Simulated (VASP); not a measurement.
Input:

```
CGe63
1.0
   11.56740     0.00000     0.00000
    0.00000    11.56740     0.00000
    0.00000     0.00000    11.56740
Ge C
63 1
Direct
  0.50000   0.00000   0.00000
  0.62500   0.12500   0.12500
  0.75000   0.25000   0.00000
  0.87500   0.37500   0.12500
  0.75000   0.00000   0.25000
  0.87500   0.12500   0.37500
  0.00000   0.00000   0.00000
  0.12500   0.12500   0.12500
  0.25000   0.25000   0.00000
  0.37500   0.37500   0.12500
  0.50000   0.50000   0.00000
  0.62500   0.62500   0.12500
  0.75000   0.75000   0.00000
  0.87500   0.87500   0.12500
  0.25000   0.00000   0.25000
  0.37500   0.12500   0.37500
  0.50000   0.25000   0.25000
  0.62074   0.37182   0.37628
  0.75000   0.50000   0.25000
  0.87500   0.62500   0.37500
  0.50000   0.00000   0.50000
  0.62500   0.12500   0.62500
  0.75000   0.25000   0.50000
  0.87500   0.37500   0.62500
  0.75000   0.00000   0.75000
  0.87500   0.12500   0.87500
  0.00000   0.50000   0.00000
  0.12500   0.62500   0.12500
  0.25000   0.75000   0.00000
  0.37500   0.87500   0.12500
  0.00000   0.25000   0.25000
  0.12500   0.37500   0.37500
  0.25000   0.50000   0.25000
  0.37089   0.62233   0.37290
  0.50000   0.75000   0.25000
  0.62500   0.87500   0.37500
  0.00000   0.00000   0.50000
  0.12500   0.12500   0.62500
  0.25000   0.25000   0.50000
  0.37813   0.37067   0.62168
  0.62752   0.62237   0.62449
  0.75000   0.75000   0.50000
  0.87500   0.87500   0.62500
  0.25000   0.00000   0.75000
  0.37500   0.12500   0.87500
  0.50000   0.25000   0.75000
  0.62500   0.37500   0.87500
  0.75000   0.50000   0.75000
  0.87500   0.62500   0.87500
  0.00000   0.75000   0.25000
  0.12500   0.87500   0.37500
  0.00000   0.50000   0.50000
  0.12500   0.62500   0.62500
  0.25000   0.75000   0.50000
  0.37500   0.87500   0.62500
  0.00000   0.25000   0.75000
  0.12500   0.37500   0.87500
  0.25000   0.50000   0.75000
  0.37500   0.62500   0.87500
  0.50000   0.75000   0.75000
  0.62500   0.87500   0.87500
  0.00000   0.75000   0.75000
  0.12500   0.87500   0.87500
  0.49815   0.50035   0.49659
```
Cell charge -2.

Method: PBE GGA, VASP's PBE PAW potentials (set 64) (plane waves; VASP). Numerical set-up: PREC = Normal, LREAL = Auto, ISYM = 0, NELECT = 258.0, EDIFF = 1E-5, 400 eV cut-off, 1×1×1 Γ-centred mesh, Gaussian smearing of 0.050 eV, potentials Ge C.

The cell is charged, with a uniform compensating background. The supercell is sampled at Γ alone, which is coarse: total energies, pressure and levels can be off, energies of defects by several tenths of an eV.

Task: The ions are relaxed. What does this cell relax into?

Result: 
```
CGe63
1.0
   11.56740     0.00000     0.00000
    0.00000    11.56740     0.00000
    0.00000     0.00000    11.56740
Ge C
63 1
Direct
  0.49937   0.00069   0.99877
  0.62449   0.12729   0.12895
  0.74889   0.25098   0.99946
  0.87226   0.37551   0.12918
  0.74885   0.00139   0.24885
  0.87223   0.12745   0.37740
  0.99898   0.00110   0.99897
  0.12602   0.12394   0.12605
  0.24891   0.25096   0.99816
  0.37583   0.37331   0.12663
  0.49891   0.50094   0.99912
  0.62614   0.62411   0.12695
  0.74871   0.75082   0.99840
  0.87620   0.87369   0.12597
  0.24922   0.00005   0.24921
  0.37572   0.12438   0.37570
  0.49917   0.25686   0.25529
  0.60667   0.39263   0.39458
  0.74249   0.50052   0.25568
  0.87505   0.62401   0.37595
  0.49893   0.00058   0.49891
  0.62637   0.12449   0.62635
  0.74191   0.25767   0.49962
  0.87510   0.37350   0.62605
  0.74918   0.00038   0.74905
  0.87573   0.12431   0.87572
  0.99884   0.50052   0.99874
  0.12938   0.62301   0.12926
  0.24959   0.75025   0.99943
  0.37664   0.87057   0.12919
  0.99817   0.25102   0.24897
  0.12666   0.37329   0.37593
  0.25565   0.50095   0.25570
  0.39409   0.60522   0.39417
  0.49813   0.74406   0.25583
  0.62632   0.87291   0.37576
  0.99884   0.00078   0.49932
  0.12912   0.12728   0.62448
  0.25548   0.25691   0.49923
  0.39489   0.39264   0.60666
  0.60687   0.60481   0.60662
  0.74259   0.74433   0.49953
  0.87244   0.87069   0.62453
  0.24893   0.00136   0.74887
  0.37741   0.12741   0.87231
  0.49969   0.25765   0.74198
  0.62612   0.37354   0.87510
  0.74187   0.49995   0.74182
  0.87202   0.62245   0.87200
  0.99967   0.75032   0.24938
  0.12921   0.87059   0.37664
  0.99914   0.50096   0.49891
  0.12697   0.62405   0.62622
  0.25579   0.74405   0.49820
  0.37584   0.87286   0.62630
  0.99946   0.25093   0.74880
  0.12924   0.37547   0.87214
  0.25586   0.50042   0.74239
  0.37615   0.62397   0.87486
  0.49975   0.74424   0.74240
  0.62462   0.87068   0.87229
  0.99843   0.75082   0.74871
  0.12600   0.87369   0.87619
  0.49826   0.50134   0.49813
```
Cell charge -2.

Task: How much energy does the relaxation gain?

Result: The energy (σ→0) changes by -30.0 meV/atom, in 14 ionic steps.

The cell is a supercell with a defect, built from Ge (diamond): C_Ge, charge -2. The run is not spin-polarised, so no state with unpaired spins was tried.
